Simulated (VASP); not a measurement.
The cell holds one Y (hcp) (1 0 -1 0) slab, with vacuum along c, ions free to move until forces fall under 0.03 eV/Å, no reconstruction beyond this cell, dipole correction on.

Data:

```yaml
crystal:
  lattice:
    - [3.65693, 0.00000, 0.00000]
    - [0.00000, 5.64382, 0.00000]
    - [0.00000, 0.00000, 24.52945]
  atoms:
    - { symbol: Y, position: [0.50000, 0.50000, 0.39824] }
    - { symbol: Y, position: [0.00000, 0.00000, 0.35258] }
    - { symbol: Y, position: [0.00000, 0.50000, 0.52393] }
    - { symbol: Y, position: [0.50000, 0.00000, 0.47607] }
    - { symbol: Y, position: [0.50000, 0.50000, 0.64742] }
    - { symbol: Y, position: [0.00000, 0.00000, 0.60176] }
```

Level of theory: PBE GGA, VASP's PBE PAW potentials (set 64) (plane waves; VASP). Run with 400 eV cut-off, 8×5×1 Γ-centred mesh, first-order Methfessel-Paxton smearing of 0.10 eV, potentials Y_sv.

Slab and bulk use different k-meshes, so the surface energy is good to a few per cent at best.

Task: Predict its surface energy, work function, band gap (on the k-mesh).

Result: 
surface energy: 0.98 J/m²
work function: 3.33 eV
band gap (on the k-mesh): none (metal, semimetal or under 0.01 eV)

The cell is a thin slab with vacuum, built from Y (hcp): (100) face.
